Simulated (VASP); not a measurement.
Set up this calculation in VASP 6.6.1, as the native input.

| Item | Value |
| --- | --- |
| Task | single point |
| Functional | PBE |
| Dispersion | D3(BJ) |
| Potentials or basis | VASP PAW PBE potentials, release 64 (O, C, S) |
| Cutoff | 520 eV |
| k mesh | 1 × 1 × 1 |
| Occupations | fermi-dirac, width 0.05 eV |
| Spin | no spin polarisation |
| Dipole correction | no |
| Further INCAR settings | LREAL = Auto; ALGO = Fast; EDIFF = 1e-06; NBANDS = 101 |

The structure of CSO lies in POSCAR:

```
CSO
1.0
    9.3977960000      0.0000000000      0.0000000000
    0.0000000000      9.3977960000      0.0000000000
    0.0000000000      0.0000000000      9.3977960000
O C S
10 10 10
Direct
    0.7597738874      0.7753839304      0.6386923062
    0.4806765331      0.3984125640      0.7878442988
    0.2892593114      0.8059974913      0.2048884653
    1.1919390461      0.8409418549      0.8357278664
    0.5991404793      0.4271427045      0.4950841665
    0.4689823018      0.1109621873      0.7387370400
    1.0217927693      0.0205792933      0.3597226414
    0.1563983726      0.4385070712      0.8509229185
    0.1448424716      0.1348933303      0.6643472576
    0.1062057529      0.7218713835      0.5144504094
    0.7373111738      0.8821855678      0.5665158086
    0.5400627977      0.4747602523      0.8606911663
    0.3635426860      0.7528360905      0.2862054039
    1.0754542874      0.8708850458      0.8633088013
    0.7084959069      0.4185981479      0.5542150521
    0.5309010751      0.0869139956      0.8436978202
    0.9750796889      0.1161229718      0.2937071628
    0.1999937007      0.4327291207      0.9700146715
    0.2058142143      0.2166571822      0.5948415990
    0.0342101488      0.7004621083      0.4141183741
    0.7241165907      1.0116201714      0.4648217518
    0.6049397114      0.5910428360      0.9633216129
    0.4494458062      0.6597929983      0.4014345491
    0.9373367968      0.9293881246      0.9238974755
    0.8429210423      0.3919216804      0.6521103459
    0.6030775727      0.0651535743      0.9922645693
    0.8935392937      0.2340335968      0.2029305595
    0.2546022493      0.4125116144      1.1260193347
    0.2785333923      0.3426441689      0.5128330089
   -0.0386686410      0.6598462022      0.2706166425
```

The cell was built by a generator and needn't be a form met in nature.

The input as run:

INCAR

```
PREC     = Accurate       # precision mode
ENCUT    = 520            # plane-wave cutoff, eV
EDIFF    = 1E-6           # SCF threshold, eV
ISMEAR   = -1             # smearing method
SIGMA    = 0.05           # smearing width, eV
LREAL    = Auto         
LASPH    = T              # aspherical terms in the spheres
NELM     = 100            # most SCF steps
ALGO     = Fast           # electronic algorithm
ISIF     = 2              # what is computed and relaxed
LWAVE    = F              # write WAVECAR
LCHARG   = F              # write CHGCAR
GGA      = PE             # functional
IVDW     = 12             # dispersion correction
NBANDS   = 101            # bands
```

KPOINTS

```
Automatic mesh
0
Gamma
  1 1 1
```

Potentials or basis: VASP PAW PBE potentials, release 64 (O, C, S).

Command:

```console
$ cat potpaw_PBE.64/O/POTCAR potpaw_PBE.64/C/POTCAR potpaw_PBE.64/S/POTCAR > POTCAR
$ mpirun -np 1 vasp_gam > vasp.out
```

Results of the run:

```yaml
Pressure: 0.0 GPa
Largest_force: 4.939 eV/Å
Band_gap_on_the_k_mesh: 4.42 eV, direct
Dispersion_energy_per_atom: -0.080 eV
```

Caveat: the standard files for N, O and F lose accuracy on very short bonds.

Run time: 93 s on 1 thread of Intel(R) Xeon(R) Platinum 8559C (Emerald Rapids), on a shared host, peak memory 0.71 GiB.
